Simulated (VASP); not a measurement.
These are vdW-DF-cx, VASP's PBE PAW potentials (set 64) (plane waves; VASP) values and carry that method's errors.

VASP ran on this input.

File KPOINTS:
```
Automatic
0
Gamma
6 6 6
```

### POSCAR
```
Mg2Ge
1
    0.0000000000     3.2195188258     3.2195188258
    3.2195188258     0.0000000000     3.2195188258
    3.2195188258     3.2195188258     0.0000000000
Mg Ge
2 1
Direct
  0.2500000000   0.2500000000   0.2500000000
  0.7500000000   0.7500000000   0.7500000000
  0.0000000000   0.0000000000   0.0000000000
```

INCAR:
```
SYSTEM = Mg2Ge
PREC = Accurate
ENCUT = 520
EDIFF = 1E-7
NELM = 100
ALGO = Normal
LREAL = .FALSE.
LASPH = .TRUE.
ISMEAR = 0
SIGMA = 0.05
GGA = CX
LUSE_VDW = .TRUE.
AGGAC = 0.0
LMAXMIX = 4
LWAVE = .FALSE.
LCHARG = .FALSE.
ISIF = 2
```

POTCAR, in this order: Mg Ge_d (PBE.64 set). Program: vasp_std.

The run wrote:

File OSZICAR:
```
       N       E                     dE             d eps       ncg     rms          rms(c)
DAV:   1     0.875263508442E+02    0.87526E+02   -0.91506E+03   431   0.232E+03
DAV:   2     0.790645123407E+01   -0.79620E+02   -0.77211E+02   436   0.440E+02
DAV:   3    -0.273718145210E+01   -0.10644E+02   -0.10507E+02   516   0.104E+02
DAV:   4    -0.304841261600E+01   -0.31123E+00   -0.31112E+00   496   0.186E+01
DAV:   5    -0.305550377612E+01   -0.70912E-02   -0.70909E-02   520   0.307E+00    0.336E+00
DAV:   6    -0.260298676732E+01    0.45252E+00   -0.69190E-01   511   0.466E+00    0.172E+00
DAV:   7    -0.252858488043E+01    0.74402E-01   -0.32143E-01   506   0.396E+00    0.565E-01
DAV:   8    -0.253230183192E+01   -0.37170E-02   -0.19725E-02   491   0.249E+00    0.130E-01
DAV:   9    -0.253218140304E+01    0.12043E-03   -0.16818E-03   516   0.814E-01    0.256E-02
DAV:  10    -0.253220460599E+01   -0.23203E-04   -0.66260E-05   451   0.663E-02    0.109E-02
DAV:  11    -0.253221204663E+01   -0.74406E-05   -0.11418E-05   456   0.223E-02    0.229E-03
DAV:  12    -0.253221224561E+01   -0.19897E-06   -0.11267E-06   501   0.781E-03    0.157E-03
DAV:  13    -0.253221202422E+01    0.22138E-06   -0.27543E-07   456   0.495E-03    0.240E-04
DAV:  14    -0.253221200104E+01    0.23184E-07   -0.16575E-08   283   0.834E-04
   1 F= -.25322120E+01 E0= -.25321882E+01  d E =-.475576E-04
```

OUTCAR:
```
------------------------ aborting loop because EDIFF is reached ----------------------------------------
  FORCE on cell =-STRESS in cart. coord.  units (eV):
  Direction    XX          YY          ZZ          XY          YZ          ZX
  --------------------------------------------------------------------------------------
  Total       -0.6266538     -0.6266538     -0.6266538      0.0000000      0.0000000     -0.0000000
  in kB      -15.0430313    -15.0430313    -15.0430313      0.0000000      0.0000000     -0.0000000
  external PRESSURE =     -15.0430313 kB  Pullay stress =       0.0000000 kB
  volume of cell :       66.74
      direct lattice vectors                 reciprocal lattice vectors
     0.000000000  3.219518826  3.219518826    -0.155302710  0.155302710  0.155302710
     3.219518826  0.000000000  3.219518826     0.155302710 -0.155302710  0.155302710
     3.219518826  3.219518826  0.000000000     0.155302710  0.155302710 -0.155302710
  FREE ENERGIE OF THE ION-ELECTRON SYSTEM (eV)
  ---------------------------------------------------
  free  energy   TOTEN  =        -2.5322120010 eV

  energy  without entropy=       -2.5321644435  energy(sigma->0) =       -2.53218822
```
(Selected blocks of OUTCAR.)

The compound is Mg2Ge in the antifluorite structure. This cell is one point of a volume scan, at 1.03 of the reference volume.
